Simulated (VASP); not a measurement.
A cell of Pd (fcc) near equilibrium:

```
Pd
1.0
    0.00000     1.95574     1.95574
    1.95574     0.00000     1.95574
    1.95574     1.95574     0.00000
Pd
1
Direct
  0.00000   0.00000   0.00000
```

The numbers are results of r2SCAN meta-GGA, VASP's PBE PAW potentials (set 64) (plane waves; VASP), not measurements.

| run | ΔE (meV/atom) | σxx | σyy | σzz | largest shear component, with its sign (GPa) | largest force (eV/Å) |
|---|---|---|---|---|---|---|
| as it is | 0.0 | 0.46 | 0.46 | 0.46 | 0.00 | 0.000 |
| after one change | 9.9 | 6.86 | 6.86 | 6.15 | 0.00 | 0.000 |
Stress is in GPa, positive when the cell is compressed.

**Question.** Name the change that produced these shifts.
A) isotropic strain of -3.0 %
B) biaxial strain of +4.0 % in the xz plane
C) biaxial strain of -1.5 % in the xy plane
D) biaxial strain of +1.0 % in the xy plane

**Answer.** C, biaxial strain of -1.5 % in the xy plane

The compound is Pd in the fcc structure.
